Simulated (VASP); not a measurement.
Method: PBEsol GGA, VASP's PBE PAW potentials (set 64) (plane waves; VASP).

Input for VASP

POSCAR:
```
Li2S
1
   -0.0000000000     2.5783518106     2.5783518106
    2.5783518106    -0.0000000000     2.5783518106
    2.5783518106     2.5783518106    -0.0000000000
Li S
2 1
Direct
  0.2500000000   0.2500000000   0.2500000000
  0.7500000000   0.7500000000   0.7500000000
  0.0000000000   0.0000000000   0.0000000000
```

### INCAR
```
SYSTEM=Li2S
PREC=Accurate; ENCUT=620; LREAL=.False.
LASPH=.True.
EDIFF=1E-6; NELM=100; ALGO=Normal
ISMEAR=0; SIGMA=0.05
GGA=PS
IBRION=2; NSW=40; ISIF=3
EDIFFG=-0.02; PSTRESS=200
LWAVE=.False.; LCHARG=.False.
```

KPOINTS:
```
Automatic mesh
0
Gamma
7 7 7
0 0 0
```

POTCAR, in this order: Li_sv S (PBE.64 set). Program: vasp_std.

The run wrote:

**OSZICAR**
```
       N       E                     dE             d eps       ncg     rms          rms(c)
DAV:   1     0.499780776979E+02    0.49978E+02   -0.66030E+03   400   0.137E+03
DAV:   2    -0.616968738045E+01   -0.56148E+02   -0.53278E+02   508   0.241E+02
DAV:   3    -0.119327098987E+02   -0.57630E+01   -0.57359E+01   680   0.609E+01
DAV:   4    -0.121051820422E+02   -0.17247E+00   -0.17221E+00   566   0.123E+01
DAV:   5    -0.121074305011E+02   -0.22485E-02   -0.22482E-02   608   0.128E+00    0.441E+00
DAV:   6    -0.118390765028E+02    0.26835E+00   -0.49156E-01   428   0.346E+00    0.331E+00
DAV:   7    -0.118136606191E+02    0.25416E-01   -0.20322E-01   574   0.242E+00    0.192E+00
DAV:   8    -0.118183654856E+02   -0.47049E-02   -0.29480E-02   486   0.144E+00    0.636E-01
DAV:   9    -0.118178086626E+02    0.55682E-03   -0.18920E-03   514   0.279E-01    0.166E-01
DAV:  10    -0.118179585202E+02   -0.14986E-03   -0.32751E-04   446   0.188E-01    0.700E-02
DAV:  11    -0.118179594795E+02   -0.95931E-06   -0.19374E-05   572   0.497E-02    0.249E-02
DAV:  12    -0.118179597728E+02   -0.29327E-06   -0.33991E-06   478   0.142E-02
   1 F= -.75386282E+01 E0= -.75386282E+01  d E =-.753863E+01
```

### OUTCAR
```
------------------------ aborting loop because EDIFF is reached ----------------------------------------
  FORCE on cell =-STRESS in cart. coord.  units (eV):
  Direction    XX          YY          ZZ          XY          YZ          ZX
  --------------------------------------------------------------------------------------
  Total        4.3015887      4.3015887      4.3015887      0.0000000      0.0000000     -0.0000000
  in kB      201.0402174    201.0402174    201.0402174      0.0000000      0.0000000     -0.0000000
  external PRESSURE =       1.0402174 kB  Pullay stress =     200.0000000 kB
  volume of cell :       34.28
      direct lattice vectors                 reciprocal lattice vectors
     0.000000000  2.578351811  2.578351811    -0.193922334  0.193922334  0.193922334
     2.578351811  0.000000000  2.578351811     0.193922334 -0.193922334  0.193922334
     2.578351811  2.578351811  0.000000000     0.193922334  0.193922334 -0.193922334
 POSITION                                       TOTAL-FORCE (eV/Angst)
 -----------------------------------------------------------------------------------
      1.28918      1.28918      1.28918        -0.000000      0.000000      0.000000
      3.86753      3.86753      3.86753        -0.000000     -0.000000     -0.000000
      0.00000      0.00000      0.00000         0.000000      0.000000     -0.000000
 -----------------------------------------------------------------------------------
    total drift:                                0.000000     -0.000000      0.000000
  FREE ENERGIE OF THE ION-ELECTRON SYSTEM (eV)
  ---------------------------------------------------
  free  energy   TOTEN  =       -11.8179597728 eV

  energy  without entropy=      -11.8179597728  energy(sigma->0) =      -11.81795977
  enthalpy is  TOTEN    =        -7.5386282214 eV   P V=        4.2793315513

 reached required accuracy - stopping structural energy minimisation
```
(Selected blocks of OUTCAR.)

The compound is Li2S in the antifluorite structure. It was relaxed first under an external pressure of 20 GPa.
